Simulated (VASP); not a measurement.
These are PBE GGA, VASP's PBE PAW potentials (set 64) (plane waves; VASP 6.6.1) values and carry that method's errors.

The input files of a VASP run:

### POSCAR
```
LiF
3.9842020
  0.0000000000   0.5000000000   0.5000000000
  0.5000000000   0.0000000000   0.5000000000
  0.5000000000   0.5000000000   0.0000000000
Li F
1 1
Direct
  0.0000000000   0.0000000000   0.0000000000
  0.5000000000   0.5000000000   0.5000000000
```

### INCAR
```
# general
SYSTEM = LiF
PREC   = Accurate
ENCUT  = 200   # plane-wave cut-off (eV)
LREAL  = F   # projection in real space or not
LASPH  = T

# electronic loop
EDIFF  = 1E-03
NELM   = 100
ALGO   = Normal   # blocked Davidson

# smearing
ISMEAR = 0   # Gaussian
SIGMA  = 0.01   # width (eV)

# functional
GGA    = PE

# ions
ISIF   = 2   # forces and stress, cell fixed

# output
LWAVE  = F
LCHARG = F
```

**KPOINTS**
```
Automatic mesh
0
G
  4 4 4
0.5 0.5 0.5
```

POTCAR, in this order: Li_sv F (PBE.64 set). Program: vasp_std.

Output of the run:

OSZICAR:
```
       N       E                     dE             d eps       ncg     rms          rms(c)
DAV:   1    -0.255390000582E+01   -0.25539E+01   -0.35071E+03   207   0.524E+02
DAV:   2    -0.146051060612E+02   -0.12051E+02   -0.12003E+02   216   0.106E+02
DAV:   3    -0.147024625564E+02   -0.97356E-01   -0.97332E-01   214   0.785E+00
DAV:   4    -0.147026263665E+02   -0.16381E-03   -0.16376E-03   206   0.333E-01
DAV:   5    -0.147026269059E+02   -0.53944E-06   -0.53950E-06   131   0.191E-02    0.106E+01
DAV:   6    -0.138333776243E+02    0.86925E+00   -0.13425E+00   181   0.903E+00    0.546E+00
DAV:   7    -0.137215079802E+02    0.11187E+00   -0.13802E-01   189   0.384E+00    0.186E+00
DAV:   8    -0.137039892033E+02    0.17519E-01   -0.27986E-02   192   0.143E+00    0.560E-02
DAV:   9    -0.137040042751E+02   -0.15072E-04   -0.82437E-04   141   0.283E-01
   1 F= -.13704004E+02 E0= -.13704004E+02  d E =-.564913E-32
```

File OUTCAR:
```
------------------------ aborting loop because EDIFF is reached ----------------------------------------
  FORCE on cell =-STRESS in cart. coord.  units (eV):
  Direction    XX          YY          ZZ          XY          YZ          ZX
  --------------------------------------------------------------------------------------
  Total      -34.8094496    -34.8094496    -34.8094496      0.0000000      0.0000000     -0.0000000
  in kB    -3527.3104325  -3527.3104325  -3527.3104325      0.0000000      0.0000000     -0.0000000
  external PRESSURE =   -3527.3104325 kB  Pullay stress =       0.0000000 kB
  volume of cell :       15.81
      direct lattice vectors                 reciprocal lattice vectors
     0.000000000  1.992101000  1.992101000    -0.250991290  0.250991290  0.250991290
     1.992101000  0.000000000  1.992101000     0.250991290 -0.250991290  0.250991290
     1.992101000  1.992101000  0.000000000     0.250991290  0.250991290 -0.250991290
  FREE ENERGIE OF THE ION-ELECTRON SYSTEM (eV)
  ---------------------------------------------------
  free  energy   TOTEN  =       -13.7040042751 eV

  energy  without entropy=      -13.7040042751  energy(sigma->0) =      -13.70400428
```
(Selected blocks of OUTCAR.)

A cut-off of 200 eV is far too low for these potentials: the total energy is not converged, and the huge negative pressure is mostly Pulay error, not a property of LiF. Such an error pulls relaxed volumes low.

The structure comes from a computed database's LiF entry; how it stands against other phases isn't given here. The cell was not relaxed at this level. The k-mesh is coarse (spacing up to 0.68 per Å, 2π included), so the numbers may not be converged in it. The run is one of a series of settings (EDIFF = 1E-03, ENCUT = 200, KPOINTS 4×4×4 Γ-centred mesh shifted by (0.5, 0.5, 0.5) against the base run), some of them coarse on purpose.
